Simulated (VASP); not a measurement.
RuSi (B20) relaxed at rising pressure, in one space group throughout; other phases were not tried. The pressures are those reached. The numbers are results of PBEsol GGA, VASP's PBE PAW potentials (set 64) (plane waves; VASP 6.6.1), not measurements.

```tsv
P (GPa)	V (Å³/atom)	k-mesh
0.00	12.898	5×5×5
5.02	12.636	5×5×5
10.06	12.403	5×5×5
19.99	12.007	5×5×5
30.25	11.665	5×5×5
```

Task: Fit an equation of state and predict the volume at 45.28 GPa.

Result: Least squares on the third-order Birch-Murnaghan form, P = (3B0/2)(y⁷ − y⁵)[1 + (3/4)(B′ − 4)(y² − 1)] with y = (V0/V)^(1/3), gives V0 = 12.898 Å³/atom, B0 = 232 GPa and B′ = 5.2, and so 11.248 Å³/atom. The run gave 11.245 Å³/atom, -0.0 % from the fit.

Pressures at which the relaxation failed are left out.

The compound is RuSi in the B20 structure.
